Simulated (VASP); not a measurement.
Calculation: PBE GGA, VASP's PBE PAW potentials (set 64) (plane waves; VASP).

VASP input:

KPOINTS:
```
Automatic
0
G
  12 12 6
0 0 0
```

**INCAR**
```
# general
SYSTEM =Ho
PREC   =Accurate
ENCUT  =480   # plane-wave cut-off (eV)
LREAL  =.FALSE.   # projection in real space or not
LASPH  =.TRUE.   # aspherical one-centre terms

# electronic loop
EDIFF  =1E-7   # SCF stop (eV)
NELM   =100   # most electronic steps
ALGO   =Normal   # blocked Davidson
LMAXMIX=6

# smearing
ISMEAR =1
SIGMA  =0.1   # width (eV)

# functional
GGA    =PE   # PBE

# ions
ISIF   =2   # forces and stress, cell fixed

# output
LWAVE  =.FALSE.
LCHARG =.FALSE.
```

### POSCAR
```
Ho
1
    1.8039385620    -3.1245132989    -0.0000000000
    1.8039385620     3.1245132989    -0.0000000000
   -0.0000000000    -0.0000000000     5.5562598342
Ho
2
Direct
  0.3749086953   0.7082426953   0.2500000000
  0.6666670000   0.3333330000   0.7500000000
```

POTCAR, in this order: Ho_3 (PBE.64 set). Program: vasp_std.

**Question.** What will the output report for the number of irreducible k-points (NKPTS), number of bands (NBANDS), largest plane-wave count, number of space-group operations, FFT grid (NGX, NGY, NGZ)?

**Answer.** 
| Item | Value |
|---|---|
| number of irreducible k-points (NKPTS) | 296 |
| number of bands (NBANDS) | 13 |
| largest plane-wave count | 1520 |
| number of space-group operations | 4 |
| FFT grid (NGX, NGY, NGZ) | 28 × 28 × 40 |

The compound is Ho in the hcp structure. This cell was strained or had an atom moved on purpose. The 4f electrons are frozen in the core of the lanthanide potential, so the 4f levels and their magnetism are missing.
